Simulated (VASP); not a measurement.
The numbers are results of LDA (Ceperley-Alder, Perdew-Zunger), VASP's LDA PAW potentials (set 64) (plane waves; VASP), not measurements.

Input for VASP

INCAR:
```
SYSTEM = VN
PREC = Accurate
ENCUT = 620
EDIFF = 1E-6
NELM = 100
ALGO = Normal
LREAL = .FALSE.
LASPH = .TRUE.
ISMEAR = 1
SIGMA = 0.1
LMAXMIX = 4
LWAVE = .FALSE.
LCHARG = .FALSE.
IBRION = 2
ISIF = 3
NSW = 40
EDIFFG = -0.02
PSTRESS = 200
```

### POSCAR
```
VN
1.0
  0.0000000000   1.9905619077   1.9905619077
  1.9905619077   0.0000000000   1.9905619077
  1.9905619077   1.9905619077   0.0000000000
V N
1 1
Cartesian
  0.0000000000   0.0000000000   0.0000000000
  1.9905619077   1.9905619077   1.9905619077
```

File KPOINTS:
```
Automatic mesh
0
G
 16 16 16
0 0 0
```

POTCAR, in this order: V_sv N (LDA.64 set). Program: vasp_std.

**Question.** What does the run give for the energy per atom (σ→0), pressure, band gap (on the k-mesh)?

**Answer.** 
```json
{
  "energy per atom (σ→0)": "-10.738 eV/atom",
  "band gap (on the k-mesh)": "none (metal, semimetal or under 0.01 eV)",
  "pressure": "19.80 GPa"
}
```

OSZICAR:
```
...
DAV:   8    -0.215226861994E+02    0.89174E-01   -0.83800E-01  4077   0.144E+01    0.250E+00
DAV:   9    -0.214761651257E+02    0.46521E-01   -0.12554E-01  4550   0.560E+00    0.316E-01
DAV:  10    -0.214759839594E+02    0.18117E-03   -0.64856E-03  3965   0.969E-01    0.243E-01
DAV:  11    -0.214758855470E+02    0.98412E-04   -0.27992E-04  3910   0.229E-01    0.394E-02
DAV:  12    -0.214758876184E+02   -0.20714E-05   -0.42221E-05  3925   0.582E-02    0.450E-02
DAV:  13    -0.214758839497E+02    0.36688E-05   -0.15659E-05  3875   0.362E-02    0.435E-03
DAV:  14    -0.214758839532E+02   -0.35170E-08   -0.35526E-07  1885   0.743E-03
   1 F= -.19506744E+02 E0= -.19506748E+02  d E =-.195067E+02
```

The compound is VN in the rock salt structure, which distorts at low temperature. It was relaxed first under an external pressure of 20 GPa. The run is not spin-polarised, so no magnetic state was tried. VASP warned that the highest band is occupied, so more bands are needed.
